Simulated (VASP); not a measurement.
Method: PBEsol GGA, VASP's PBE PAW potentials (set 64) (plane waves; VASP).

A VASP calculation is set up with these files.

### KPOINTS
```
k-points along high-symmetry lines
10
Line-mode
Reciprocal
  0.000000   0.000000   0.000000 ! GAMMA
 -0.000000   0.000000   0.500000 ! X

 -0.000000   0.000000   0.500000 ! X
  0.250000   0.250000   0.250000 ! P

  0.250000   0.250000   0.250000 ! P
  0.000000   0.500000  -0.000000 ! N

  0.000000   0.500000  -0.000000 ! N
  0.000000   0.000000   0.000000 ! GAMMA

  0.000000   0.000000   0.000000 ! GAMMA
  0.500000   0.500000  -0.500000 ! M

  0.500000   0.500000  -0.500000 ! M
  0.357770   0.642230  -0.357770 ! S

 -0.357770   0.357770   0.357770 ! S_0
  0.000000   0.000000   0.000000 ! GAMMA

 -0.000000   0.000000   0.500000 ! X
 -0.215539   0.215539   0.500000 ! R

  0.500000   0.500000  -0.215539 ! G
  0.500000   0.500000  -0.500000 ! M
```

**INCAR**
```
! general
SYSTEM =In
PREC   =Accurate
ENCUT  =520
LREAL  =F
LASPH  =T
ICHARG =11

! electronic loop
EDIFF  =1E-7
NELM   =100
ALGO   =Normal
LMAXMIX=4

! smearing
ISMEAR =0
SIGMA  =0.05

! functional
GGA    =PS

! output
LWAVE  =F
LCHARG =F
LORBIT =11
```

### POSCAR
```
In
1
   -1.6050458893     1.6050458893     2.4735029567
    1.6050458893    -1.6050458893     2.4735029567
    1.6050458893     1.6050458893    -2.4735029567
In
1
Direct
  0.0000000000   0.0000000000   0.0000000000
```

POTCAR, in this order: In_d (PBE.64 set). Program: vasp_std. Read from the step before: CHGCAR.

Output

OSZICAR:
```
       N       E                     dE             d eps       ncg     rms          rms(c)
DAV:   1     0.715494152810E+02    0.71549E+02   -0.65681E+03  1804   0.166E+03
DAV:   2     0.375592609824E+00   -0.71174E+02   -0.69902E+02  1826   0.286E+02
DAV:   3    -0.223853960474E+01   -0.26141E+01   -0.25987E+01  2126   0.646E+01
DAV:   4    -0.229352142663E+01   -0.54982E-01   -0.54963E-01  2386   0.922E+00
DAV:   5    -0.229551074114E+01   -0.19893E-02   -0.19892E-02  2216   0.140E+00
DAV:   6    -0.229562203348E+01   -0.11129E-03   -0.11129E-03  2556   0.271E-01
DAV:   7    -0.229562268117E+01   -0.64769E-06   -0.64787E-06  2250   0.241E-02
DAV:   8    -0.229562269253E+01   -0.11364E-07   -0.10769E-07  1884   0.319E-03
   1 F= -.22956227E+01 E0= -.22952263E+01  d E =-.792783E-03
```

OUTCAR:
```
 val. band max:        6.6124064938   @ k =   0.5000   0.5000  -0.2788

 cond. band min:       6.6306744186   @ k =   0.0000   0.3889   0.0000



 k-point     1 :       0.0000    0.0000    0.0000
  band No.  band energies     occupation
      1      -7.0067      2.00000
      2      -6.8731      2.00000
      3      -6.8731      2.00000
      4      -6.8026      2.00000
      5      -6.6691      2.00000
      6      -2.0934      2.00000
      7      18.4073      0.00000
      8      18.4073      0.00000
      9      18.6097      0.00000
     10      19.3174      0.00000

 k-point     2 :       0.0000    0.0000    0.0556
  band No.  band energies     occupation
      1      -6.9918      2.00000
      2      -6.8811      2.00000
      3      -6.8649      2.00000
      4      -6.7983      2.00000
      5      -6.6757      2.00000
      6      -1.9963      2.00000
      7      17.7557      0.00000
      8      17.9605      0.00000
      9      18.0378      0.00000
     10      18.8695      0.00000

 k-point     3 :       0.0000    0.0000    0.1111
  band No.  band energies     occupation
      1      -6.9483      2.00000
      2      -6.9042      2.00000
      3      -6.8411      2.00000
      4      -6.7889      2.00000
      5      -6.6930      2.00000
      6      -1.7034      2.00000
      7      16.5240      0.00000
      8      16.7525      0.00000
      9      17.2070      0.00000
     10      18.0572      0.00000

 k-point     4 :       0.0000    0.0000    0.1667
  band No.  band energies     occupation
      1      -6.9396      2.00000
      2      -6.8803      2.00000
      3      -6.8038      2.00000
      4      -6.7926      2.00000
      5      -6.7053      2.00000
      6      -1.2114      2.00000
      7      15.2512      0.00000
      8      15.5210      0.00000
      9      16.2302      0.00000
     10      17.2678      0.00000

 k-point     5 :       0.0000    0.0000    0.2222
  band No.  band energies     occupation
...
```

The density is held fixed in this step, so its total energy and stress have no physical meaning. Unless said otherwise, spin-orbit coupling is left out, though it shifts the bands of the heavy elements here.

The crystal is In in the bct structure. It was relaxed first. It is a metal: the "val. band max" and "cond. band min" in the output are only the highest filled and lowest empty levels among the k-points sampled on the path, and the small distance between them is no band gap.
